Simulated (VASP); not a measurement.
Crystal: LiSiC.

```
CELL_PARAMETERS angstrom
1.76479 -4.56937 0.00000
1.76479 4.56937 0.00000
0.00000 0.00000 5.04769
ATOMIC_POSITIONS crystal
Li 0.69465 0.30535 0.75000
Li 0.30535 0.69465 0.25000
Si 0.00000 0.00000 0.50000
Si 0.00000 0.00000 0.00000
C 0.40041 0.59959 0.75000
C 0.59959 0.40041 0.25000
```

The cell was built by a generator and needn't be a form met in nature.

The cell isn't the ideal one: species swapped into the HoAlSi type (Cmcm, No. 63).

```yaml
Program: VASP 6.6.1
Task: relaxation of cell and atoms
Functional: PBE
Potentials_or_basis: VASP PAW PBE potentials, release 64 (Li_sv, Si, C)
Cutoff: 600 eV
k_mesh: 6 × 6 × 4
Occupations: gaussian, width 0.1 eV
Spin: no spin polarisation
```

At the start: pressure -17.6 GPa; volume 13.57 Å³/atom.

Task: Where does the relaxation end?

Result: Over 11 steps the energy falls by 483.6 meV/atom and the volume is 10.46 Å³/atom (-22.9 %); space group Cmcm (No. 63, to 0.05 Å).

Step by step:
```tsv
step	energy change (eV)	largest force (eV/Å)	pressure (GPa)	volume (Å³)
1	0.0000	0.8857	-17.56	81.41
2	-2.3865	0.7560	-6.98	64.84
3	-2.5535	0.8914	-0.53	61.40
4	-2.5571	0.9207	1.14	60.70
5	-2.6727	0.7581	1.95	60.59
6	-2.8237	0.4270	5.16	60.26
7	-2.8891	0.1743	-0.73	62.91
8	-2.8891	0.1742	-0.72	62.92
9	-2.8946	0.1328	-0.39	62.85
10	-2.8979	0.0724	0.14	62.74
11	-2.9014	0.0222	0.22	62.75
```

Final structure:
```cif
data_structure
_symmetry_space_group_name_H-M 'P 1'
_symmetry_Int_Tables_number 1
_cell_length_a 4.6403
_cell_length_b 4.6403
_cell_length_c 4.9431
_cell_angle_alpha 90.000
_cell_angle_beta 90.000
_cell_angle_gamma 143.876
_cell_volume 62.75
loop_
_atom_site_label
_atom_site_type_symbol
_atom_site_fract_x
_atom_site_fract_y
_atom_site_fract_z
_atom_site_occupancy
Li1 Li 0.72922 0.27078 0.75000 1
Li2 Li 0.27078 0.72922 0.25000 1
Si1 Si 0.00000 0.00000 0.50000 1
Si2 Si 0.00000 0.00000 0.00000 1
C1 C 0.42213 0.57787 0.75000 1
C2 C 0.57787 0.42213 0.25000 1
```

Caveat: the cutoff is under 1.25 times the usual one of these potentials, so pressure, stress and relaxed cells hold a basis-set (Pulay) error; the volume moved by over 15 % at a fixed basis, so the end points are rough.

Time and hardware: the PBE cell relaxation behind this (6 atoms in its input) took 4.1 min of wall time on one MPI rank of Intel Xeon 6975P-C (Granite Rapids). Launch command: `mpirun -np 1 vasp_std > vasp.out`. The host was shared with other jobs, which can slow a run.
